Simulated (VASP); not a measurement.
OSZICAR of a VASP run on MgS (rock salt):

**OSZICAR**
```
       N       E                     dE             d eps       ncg     rms          rms(c)
DAV:   1     0.214208126542E+02    0.21421E+02   -0.36565E+03   616   0.787E+02
DAV:   2    -0.796028944733E+01   -0.29381E+02   -0.27490E+02   736   0.107E+02
DAV:   3    -0.876992111289E+01   -0.80963E+00   -0.80963E+00   720   0.242E+01
DAV:   4    -0.877291182389E+01   -0.29907E-02   -0.29907E-02   896   0.155E+00
DAV:   5    -0.877291417919E+01   -0.23553E-05   -0.23557E-05   728   0.435E-02    0.489E+00
DAV:   6    -0.843893683102E+01    0.33398E+00   -0.80594E-01   592   0.463E+00    0.388E+00
DAV:   7    -0.839852252802E+01    0.40414E-01   -0.23917E-01   712   0.269E+00    0.248E+00
DAV:   8    -0.839904236728E+01   -0.51984E-03   -0.11101E-02   672   0.895E-01    0.890E-01
DAV:   9    -0.839892777328E+01    0.11459E-03   -0.38793E-04   720   0.170E-01    0.236E-01
DAV:  10    -0.839896186084E+01   -0.34088E-04   -0.94020E-05   760   0.684E-02    0.131E-02
DAV:  11    -0.839895943772E+01    0.24231E-05   -0.16313E-05   704   0.215E-02    0.734E-03
DAV:  12    -0.839895943712E+01    0.60362E-09   -0.27848E-07   352   0.477E-03
   1 F= -.64021662E+01 E0= -.64021662E+01  d E =-.640217E+01
```

Question: Which electronic solver shows in the log?

Answer: It is blocked Davidson (ALGO = Normal, or the opening steps of other solvers). The INCAR had ALGO = Normal.

Question: Can the final energy be trusted as converged?

Answer: Self-consistency was reached. It stopped with EDIFF = 1E-6, NELM = 100, NSW = 40 and EDIFFG = -0.02 after 1 ionic step (PBE GGA, plane waves, VASP's PBE PAW potentials (set 64)).

The compound is MgS in the rock salt structure. This run relaxes it under an external pressure of 10 GPa (PSTRESS = 100), starting from a cell already relaxed at that pressure. F in the last line is therefore the enthalpy E + PV, which is why it lies above the energy of the last electronic step.
